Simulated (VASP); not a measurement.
The system is CaPd3I.

```
CELL_PARAMETERS angstrom
4.84551 0.00000 0.00000
0.00000 4.84551 0.00000
0.00000 0.00000 4.84551
ATOMIC_POSITIONS crystal
Ca 0.00000 0.00000 0.00000
Pd 0.50000 0.50000 0.00000
Pd 0.00000 0.50000 0.50000
Pd 0.50000 0.00000 0.50000
I 0.50000 0.50000 0.50000
```

The cell was built by a generator and needn't be a form met in nature.

| Quantity | Value |
| --- | --- |
| Program | VASP 6.6.1 |
| Task | relaxation of cell and atoms |
| Functional | PBE |
| Potentials or basis | VASP PAW PBE potentials, release 64 (Ca_sv, Pd, I) |
| Cutoff | 600 eV |
| k mesh | 6 × 6 × 6 |
| Occupations | gaussian, width 0.05 eV |
| Spin | no spin polarisation |

At the start: pressure 9.1 GPa; volume 22.75 Å³/atom.

Q: Where does the relaxation end?

A: Over 3 steps the energy falls by 68.4 meV/atom and the volume is 25.48 Å³/atom (+12.0 %); space group Pm-3m (No. 221, to 0.05 Å).

Step by step:
| step | energy change (eV) | largest force (eV/Å) | pressure (GPa) | volume (Å³) |
| --- | --- | --- | --- | --- |
| 1 | 0.0000 | 0.0000 | 9.14 | 113.77 |
| 2 | -0.2425 | 0.0000 | -3.39 | 136.50 |
| 3 | -0.3422 | 0.0000 | 0.01 | 127.42 |

Final structure:
```cif
data_structure
_symmetry_space_group_name_H-M 'P 1'
_symmetry_Int_Tables_number 1
_cell_length_a 5.0320
_cell_length_b 5.0320
_cell_length_c 5.0320
_cell_angle_alpha 90.000
_cell_angle_beta 90.000
_cell_angle_gamma 90.000
_cell_volume 127.42
loop_
_atom_site_label
_atom_site_type_symbol
_atom_site_fract_x
_atom_site_fract_y
_atom_site_fract_z
_atom_site_occupancy
Ca1 Ca 0.00000 0.00000 0.00000 1
Pd1 Pd 0.50000 0.50000 0.00000 1
Pd2 Pd 0.00000 0.50000 0.50000 1
Pd3 Pd 0.50000 0.00000 0.50000 1
I1 I 0.50000 0.50000 0.50000 1
```

Caveat: an odd number of electrons without spin polarisation forces a metal; a magnetic or distorted state may lie lower.

Timing: the PBE cell relaxation behind this (5 atoms in its input) took 4.6 min on one MPI rank of Intel Xeon Platinum 8488C (Sapphire Rapids). Command: `mpirun -np 1 vasp_std > vasp.out`. The host was shared, so the time is rough.
